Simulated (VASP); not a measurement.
Calculation: PBE GGA, VASP's PBE PAW potentials (set 64) (plane waves; VASP 6.6.1).

The input files of a VASP run:

INCAR:
```
# general
SYSTEM  = Mg2Ge
PREC    = Accurate
ENCUT   = 400
LREAL   = F
LASPH   = T

# electronic loop
EDIFF   = 1E-6
NELM    = 100
ALGO    = Normal
LMAXMIX = 4

# smearing
ISMEAR  = 0
SIGMA   = 0.05

# functional
GGA     = PE

# ions
ISIF    = 2

# output
LWAVE   = F
LCHARG  = F
```

File KPOINTS:
```
Automatic mesh
0
Gamma
6 6 6
0 0 0
```

### POSCAR
```
Mg2Ge
1
    0.0000000000     3.1420860000     3.1914860000
    3.1297450000     0.0000000000     3.1914860000
    3.1297450000     3.1420860000     0.0000000000
Mg Ge
2 1
Direct
  0.2500000000   0.2500000000   0.2500000000
  0.7500000000   0.7500000000   0.7500000000
 -0.0068910000   0.0068910000   0.0068910000
```

POTCAR, in this order: Mg Ge_d (PBE.64 set). Program: vasp_std.

Problem. Estimate the energy per atom (σ→0), pressure.

Solution. 
* **energy per atom (σ→0)**: -2.767 eV/atom
* **pressure**: 2.65 GPa

**OSZICAR**
```
...
DAV:   6    -0.838590420680E+01    0.40123E+00   -0.55470E-01  1501   0.429E+00    0.177E+00
DAV:   7    -0.830017780420E+01    0.85726E-01   -0.29101E-01  1496   0.379E+00    0.537E-01
DAV:   8    -0.830091113376E+01   -0.73333E-03   -0.17791E-02  1471   0.229E+00    0.129E-01
DAV:   9    -0.830085574549E+01    0.55388E-04   -0.13700E-03  1531   0.656E-01    0.341E-02
DAV:  10    -0.830086215707E+01   -0.64116E-05   -0.14786E-04  1291   0.122E-01    0.120E-02
DAV:  11    -0.830086677183E+01   -0.46148E-05   -0.20690E-05  1436   0.644E-02    0.582E-03
DAV:  12    -0.830086649740E+01    0.27442E-06   -0.57586E-06  1471   0.245E-02
   1 F= -.83008665E+01 E0= -.83006778E+01  d E =-.377412E-03
```

The compound is Mg2Ge in the antifluorite structure. The cell was not relaxed at this level, atoms are displaced from their ideal sites.
